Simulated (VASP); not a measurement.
# NiTe2 (P1) in VASP: single point with PBEsol

Aim: the single point of NiTe2 with PBEsol.

Everything below comes from runs of VASP 6.6.1. Logs are shortened: lines on timing, memory, paths and dates and some standing lists are left out, and cuts for length are marked.

## (1) The cell of the first run

The typed cell holds 24 atoms: a = 9.255 Å, b = 9.255 Å, c = 9.255 Å, α = 60.00°, β = 60.00°, γ = 60.00°.

## (2) Single point, PBEsol

INCAR reads:

```
PREC = Accurate
ENCUT = 520
EDIFF = 1E-6
ISMEAR = -1
SIGMA = 0.052
LREAL = False
LASPH = True
NELM = 120
ALGO = Normal
ISIF = 2
LWAVE = False
LCHARG = False
GGA = PS
NBANDS = 106
GGA_COMPAT = False
```

KPOINTS reads:

```
regular mesh
0
Gamma
  2 2 2
```

POSCAR reads:

```
NiTe2
1.0
    0.0000000000      6.5439990000      6.5439990000
    6.5439990000      0.0000000000      6.5439990000
    6.5439990000      6.5439990000      0.0000000000
Ni Te
8 16
Direct
    0.0003335117      0.0013026438     -0.0008642269
    0.0002011003     -0.0005492055      0.4990926802
    0.0014961035      0.4972852991      0.0011353150
   -0.0006390588      0.4995887071      0.5006531939
    0.5002533619     -0.0004779188      0.0010674665
    0.4988738537     -0.0013343523      0.5012806389
    0.4996928484      0.5002064487     -0.0006328699
    0.5001698503      0.4986710725      0.5002966840
    0.1247730936      0.1256444263      0.1242516999
    0.3743173708      0.3753512951      0.3749733917
    0.1240219474      0.1254713670      0.6253186316
    0.3749576520      0.3745122058      0.8766019830
    0.1240586987      0.6250057495      0.1255759666
    0.3745961758      0.8755262646      0.3745813531
    0.1236189828      0.6265340964      0.6263203127
    0.3740096843      0.8747912400      0.8749579577
    0.6260483078      0.1251877483      0.1243657739
    0.8770830344      0.3738616861      0.3747466190
    0.6240826137      0.1260510584      0.6252860063
    0.8761740336      0.3747326367      0.8741272729
    0.6267377180      0.6243935856      0.1240212598
    0.8764229640      0.8750824992      0.3735909801
    0.6241747592      0.6255902545      0.6247496370
    0.8744895896      0.8748425848      0.8756463746
```

Potentials or basis: VASP PAW PBE potentials, release 64 (Ni, Te).

Launch:

```
> cat potpaw_PBE.64/Ni/POTCAR potpaw_PBE.64/Te/POTCAR > POTCAR
> mpirun -np 1 vasp_std > vasp.out
```

OUTCAR:

```text
PREC = Accurate
   ENCUT = 520
   EDIFF = 1E-6
   ISMEAR = -1
   LREAL = False
   LASPH = True
   NELM = 120
   ISIF = 2
   GGA = PS

 ion  position               nearest neighbor table
   1  0.000  0.001  0.999-  20 2.82  16 2.82  11 2.82   9 2.83  17 2.83  22 2.83  24 2.84  13 2.84

   2  0.000  0.999  0.499-  15 2.82  22 2.82  14 2.83  18 2.83   9 2.83  11 2.84  19 2.84  24 2.85

   3  0.001  0.497  0.001-   9 2.81  12 2.82  18 2.82  13 2.83  21 2.83  15 2.83  20 2.83  24 2.85

   4  0.999  0.500  0.501-  20 2.82  18 2.83  11 2.83  10 2.83  13 2.83  23 2.84  22 2.84  15 2.85

   5  0.500  1.000  0.001-  14 2.82  24 2.83  17 2.83  12 2.83  21 2.83   9 2.84  19 2.84  16 2.85

   6  0.499  0.999  0.501-  23 2.82  16 2.82  14 2.83  11 2.83  19 2.85  10 2.85  17 2.85  22 2.85
[... 20 lines left out ...]
                            19 3.28  21 3.28
  17  0.626  0.125  0.124-   1 2.83   5 2.83   7 2.83   6 2.85  12 3.26  24 3.27  22 3.27  20 3.27
                            10 3.28  14 3.28
  18  0.877  0.374  0.375-   3 2.82   4 2.83   2 2.83   8 2.85  11 3.26  13 3.26   9 3.26  19 3.28
                            21 3.28  23 3.28
  19  0.624  0.126  0.625-   8 2.82   5 2.84   2 2.84   6 2.85  12 3.27  10 3.27  24 3.28  18 3.28
                            16 3.28  22 3.29
  20  0.876  0.375  0.874-   1 2.82   4 2.82   3 2.83   7 2.84  11 3.26   9 3.26  15 3.27  21 3.27
                            17 3.27  23 3.28
  21  0.627  0.624  0.124-   3 2.83   5 2.83   7 2.84   8 2.84  24 3.26  20 3.27  18 3.28  10 3.28
                            14 3.28  16 3.28
  22  0.876  0.875  0.374-   2 2.82   1 2.83   4 2.84   6 2.85  13 3.26   9 3.26  17 3.27  15 3.27
                            23 3.28  19 3.29
  23  0.624  0.626  0.625-   6 2.82   7 2.83   4 2.84   8 2.84  16 3.27  14 3.27  12 3.27  20 3.28
                            18 3.28  22 3.28
  24  0.874  0.875  0.876-   5 2.83   1 2.84   2 2.85   3 2.85  15 3.26  21 3.26  17 3.27  13 3.27
                            11 3.27  19 3.28

  LATTYP: Found a face centered cubic cell.
 ALAT       =    13.0879980000

  Lattice vectors:

 A1 = (   0.0000000000,   6.5439990000,   6.5439990000)
 A2 = (   6.5439990000,   0.0000000000,   6.5439990000)
 A3 = (   6.5439990000,   6.5439990000,   0.0000000000)

Analysis of symmetry for initial positions (statically):
=====================================================================
 Subroutine PRICEL returns:
 Original cell was already a primitive cell.

 Routine SETGRP: Setting up the symmetry group for a
 face centered cubic supercell.

 Subroutine GETGRP returns: Found  1 space group operations
 (whereof  1 operations were pure point group operations)
 out of a pool of 48 trial point group operations.

The static configuration has the point symmetry C_1 .

Analysis of symmetry for dynamics (positions and initial velocities):
=====================================================================
 Subroutine PRICEL returns:
 Original cell was already a primitive cell.

 Routine SETGRP: Setting up the symmetry group for a
 face centered cubic supercell.

 Subroutine GETGRP returns: Found  1 space group operations
 (whereof  1 operations were pure point group operations)
 out of a pool of 48 trial point group operations.

The dynamic configuration has the point symmetry C_1 .

 Subroutine INISYM returns: Found  1 space group operations
 (whereof  1 operations are pure point group operations),
 and found     1 'primitive' translations

----------------------------------------------------------------------------------------

                                     Primitive cell

  volume of cell :     560.4794

  direct lattice vectors                    reciprocal lattice vectors
     0.000000000  6.543999000  6.543999000    -0.076405880  0.076405880  0.076405880
     6.543999000  0.000000000  6.543999000     0.076405880 -0.076405880  0.076405880
     6.543999000  6.543999000  0.000000000     0.076405880  0.076405880 -0.076405880

  length of vectors
     9.254612138  9.254612138  9.254612138     0.132338866  0.132338866  0.132338866

  position of ions in fractional coordinates (direct lattice)
     0.000333512  0.001302644  0.999135773
     0.000201100  0.999450794  0.499092680
     0.001496104  0.497285299  0.001135315
     0.999360941  0.499588707  0.500653194
     0.500253362  0.999522081  0.001067466
     0.498873854  0.998665648  0.501280639
[... 16 lines left out ...]
     0.624174759  0.625590254  0.624749637
     0.874489590  0.874842585  0.875646375

  ion indices of the primitive-cell ions
   primitive index   ion index
                 1           1
                 2           2
                 3           3
                 4           4
                 5           5
                 6           6
[... 16 lines left out ...]
                23          23
                24          24

----------------------------------------------------------------------------------------

 KPOINTS: regular mesh

Automatic generation of k-mesh.
 Grid dimensions read from file:
 generate k-points for:    2    2    2

 Generating k-lattice:

  Cartesian coordinates                     Fractional coordinates (reciprocal lattice)
    -0.038202940  0.038202940  0.038202940     0.500000000  0.000000000  0.000000000
     0.038202940 -0.038202940  0.038202940     0.000000000  0.500000000  0.000000000
     0.038202940  0.038202940 -0.038202940     0.000000000  0.000000000  0.500000000

  Length of vectors
     0.066169433  0.066169433  0.066169433

  Shift w.r.t. Gamma in fractional coordinates (k-lattice)
     0.000000000  0.000000000  0.000000000

 Subroutine IBZKPT returns following result:
 ===========================================

 Found      8 irreducible k-points:

 Following reciprocal coordinates:
            Coordinates               Weight
  0.000000  0.000000  0.000000      1.000000
  0.500000  0.000000  0.000000      1.000000
  0.000000  0.500000  0.000000      1.000000
  0.000000  0.000000  0.500000      1.000000
  0.500000  0.500000  0.500000      1.000000
  0.500000  0.500000  0.000000      1.000000
  0.000000  0.500000  0.500000      1.000000
  0.500000  0.000000  0.500000      1.000000
   k-points           NKPTS =      8   k-points in BZ     NKDIM =      8   number of bands    NBANDS=    106
   number of dos      NEDOS =    301   number of ions     NIONS =     24
   total plane-waves  NPLWV = 343000
   dimension x,y,z NGX =    70 NGY =   70 NGZ =   70
   dimension x,y,z NGXF=   140 NGYF=  140 NGZF=  140
   ions per type =               8  16
   NGX,Y,Z   is equivalent  to a cutoff of  12.57, 12.57, 12.57 a.u.
   NGXF,Y,Z  is equivalent  to a cutoff of  25.15, 25.15, 25.15 a.u.
 SYSTEM =  unknown system
   PREC   = accura    normal or accurate (medium, high low for compatibility)
   ISTART =      0    job   : 0-new  1-cont  2-samecut
   ICHARG =      2    charge: 1-file 2-atom 10-const
   ISPIN  =      1    spin polarized calculation?
   LNONCOLLINEAR =      F non collinear calculations
   LSORBIT =      F    spin-orbit coupling
   LASPH  =      T    aspherical Exc in radial PAW
   ENCUT  =  520.0 eV  38.22 Ry    6.18 a.u.  17.21 17.21 17.21*2*pi/ulx,y,z
   NELM   =    120;   NELMIN=  2; NELMDL= -5     # of ELM steps
   EDIFF  = 0.1E-05   stopping-criterion for ELM
   LREAL  =      F    real-space projection
   EDIFFG = 0.1E-04   stopping-criterion for IOM
   NSW    =      0    number of steps for IOM
   IBRION =     -1    ionic relax: 0-MD 1-quasi-New 2-CG
   NFREE  =      0    steps in history (QN), initial steepest desc. (CG)
   ISIF   =      2    stress and relaxation
   ISYM   =      2    0-nonsym 1-usesym 2-fastsym
   POTIM  = 0.5000    time-step for ionic-motion
   TEBEG  =    0.0;   TEEND  =   0.0 temperature during run
   PSTRESS=    0.0 pullay stress
   NELECT =     176.0000    total number of electrons
   NUPDOWN=      -1.0000    fix difference up-down
   EMIN   =  10.00;   EMAX   =-10.00  energy-range for DOS
   EFERMI =   0.00;   METHOD = LEGACY
   ISMEAR =    -1;   SIGMA  =   0.05  broadening in eV -4-tet -1-fermi 0-gaus
   EFERMI_NEDOS =   21; number of points for ismear=-14 and -15
   IALGO  =     38    algorithm
   IMIX   =      4    mixing-type and parameters
     AMIX     =   0.40;   BMIX     =  1.00
     AMIX_MAG =   1.60;   BMIX_MAG =  1.00
  volume/ion in A,a.u.               =      23.35       157.60
  Fermi-wavevector in a.u.,A,eV,Ry     =   1.112737  2.102768 16.846509  1.238183
  Thomas-Fermi vector in A             =   2.249314
   LORBIT       =      0    0 simple, 1 ext, 2 COOP (PROOUT), +10 PAW based schemes
   GGA     = PS    functional components
   LHFCALC =     F    Hartree Fock is set to
   AEXX    =    0.0000 exact exchange contribution
   IVDW    =     0    specifies the selected vdW correction
   LEPSILON=     F    determine dielectric tensor
   LRPA    =     F    only Hartree local field effects (RPA)
 non-spin polarized calculation
  energy-cutoff  :      520.00
  volume of cell :      560.48
 maximum number of plane-waves:     15089
 NGX is ok and might be reduce to    70
   NGX = 35   NGY = 35   NGZ = 35

 number of electron     176.0000032 magnetization

 Free energy of the ion-electron system (eV)
  ---------------------------------------------------
  ext. energy  EPLUGINS =         0.00000000
  ---------------------------------------------------
  free energy    TOTEN  =      -102.57064965 eV

  energy without entropy =     -102.28103974  energy(sigma->0) =     -102.42584469

 E-fermi :   8.1928     XC(G=0): -10.4434

 val. band max:        8.1925948651   @ k =   0.5000   0.0000   0.5000
 cond. band min:       8.1928624945   @ k =   0.5000   0.5000   0.0000
 fundamental gap:      0.0002676294
 Fermi energy:         8.1927507833

 k-point     1 :       0.0000    0.0000    0.0000
  band No.  band energies     occupation
      1      -6.1000      2.00000
      2      -4.3858      2.00000
      3      -4.3851      2.00000
      4      -4.3847      2.00000
      5      -4.1732      2.00000
      6      -4.1646      2.00000
[... 813 lines left out ...]
     99       9.7206      0.00000
    100       9.7253      0.00000
 [bands above 100 left out]

------------------------ aborting loop because EDIFF is reached ----------------------------------------

  FORCE on cell =-STRESS in cart. coord.  units (eV):
  Direction    XX          YY          ZZ          XY          YZ          ZX
  --------------------------------------------------------------------------------------
  -------------------------------------------------------------------------------------
  Total      -12.5443129    -12.5515107    -12.5509151     -0.0017446     -0.0038149      0.0021630
  in kB      -35.8589684    -35.8795441    -35.8778414     -0.0049870     -0.0109051      0.0061831
  external PRESSURE =     -35.8721180 kB  Pullay stress =       0.0000000 kB

 VOLUME and BASIS-vectors are now :
 -----------------------------------------------------------------------------
  energy-cutoff  :      520.00
  volume of cell :      560.48
      direct lattice vectors                 reciprocal lattice vectors
     0.000000000  6.543999000  6.543999000    -0.076405880  0.076405880  0.076405880
     6.543999000  0.000000000  6.543999000     0.076405880 -0.076405880  0.076405880
     6.543999000  6.543999000  0.000000000     0.076405880  0.076405880 -0.076405880

 POSITION                                       TOTAL-FORCE (eV/Angst)
 -----------------------------------------------------------------------------------
      6.54687      6.54053      0.01071         0.009897     -0.001725      0.010301
      9.80647      3.26738      6.54172        -0.005765     -0.002465      0.004808
      3.26166      0.01722      3.26402        -0.000724     -0.000003      0.001083
      6.54558      9.81609      9.80912         0.001437     -0.006176     -0.003887
      6.54786      3.28064      9.81453         0.009144      0.004194      0.006283
      9.81565      6.54501      9.79990         0.000410      0.004765     -0.007087
[... 16 lines left out ...]
      8.18222      8.17296      8.17846        -0.015647      0.016755      0.014880
     11.45520     11.45289     11.44763         0.011678     -0.026461     -0.002021
 -----------------------------------------------------------------------------------
    total drift:                                0.000032     -0.000217      0.000104

  FREE ENERGIE OF THE ION-ELECTRON SYSTEM (eV)
  ---------------------------------------------------
  free  energy   TOTEN  =      -102.5706496455 eV

  energy  without entropy=     -102.2810397355  energy(sigma->0) =     -102.42584469
```

It took 49 min on 1 thread of Intel Xeon 8259CL, shared host; peak memory 0.91 GiB.

What came out:

| Property | Result |
| --- | --- |
| Free energy | -102.5706 eV |
| Pressure | -3.6 GPa |
| Largest force | 0.058 eV/Å |
| Band gap on the k mesh | zero (bands 88 and 89 overlap by 0.29 eV) |

Forces on the atoms (eV/Å):
```
Ni   0.010 -0.002  0.010
Ni  -0.006 -0.002  0.005
Ni  -0.001  0.000  0.001
Ni   0.001 -0.006 -0.004
Ni   0.009  0.004  0.006
Ni   0.000  0.005 -0.007
Ni   0.004 -0.009  0.006
Ni  -0.004 -0.002  0.002
Te  -0.027  0.021 -0.010
Te   0.021  0.016  0.026
Te  -0.025  0.024  0.007
Te  -0.003 -0.028  0.010
Te  -0.019  0.024  0.010
Te  -0.003 -0.002  0.004
Te  -0.040  0.010  0.009
Te  -0.001  0.012  0.016
Te  -0.003  0.013 -0.019
Te   0.041 -0.033 -0.023
Te  -0.027 -0.004 -0.005
Te   0.022 -0.023 -0.002
Te   0.010 -0.007 -0.033
Te   0.043 -0.001 -0.022
Te  -0.016  0.017  0.015
Te   0.012 -0.026 -0.002
```

Levels at points of the mesh, in eV from the Fermi level:
```csv
k point,band 84,band 85,band 86,band 87,band 88,band 89,band 90,band 91
"(0.00, 0.00, 0.00)",-0.35,-0.32,-0.31,-0.30,-0.17,-0.17,-0.17,-0.16
"(0.50, 0.00, 0.00)",-0.13,-0.12,-0.11,0.12,0.12,0.12,0.13,0.13
"(0.00, 0.50, 0.00)",-0.12,-0.12,-0.11,0.11,0.12,0.12,0.13,0.13
"(0.00, 0.00, 0.50)",-0.13,-0.13,-0.11,0.11,0.12,0.12,0.13,0.13
"(0.50, 0.50, 0.50)",-0.13,-0.12,-0.12,0.11,0.12,0.12,0.13,0.13
"(0.50, 0.50, 0.00)",-0.84,-0.83,-0.83,-0.02,-0.01,0.00,0.00,0.17
"(0.00, 0.50, 0.50)",-0.84,-0.83,-0.83,-0.01,-0.01,-0.01,0.00,0.17
"(0.50, 0.00, 0.50)",-0.84,-0.83,-0.83,-0.02,-0.01,-0.01,0.00,0.17
```

Caveat: the k points lie up to 0.42 Å⁻¹ apart; the atoms stand as in a frame of molecular dynamics; the PAW data sets were made with another functional, which shifts forces and pressure a little; spin-orbit coupling is left out, which moves the levels of the heavy elements. Spin polarisation is off, so any magnetic state and its effect on volume and gap are missing.
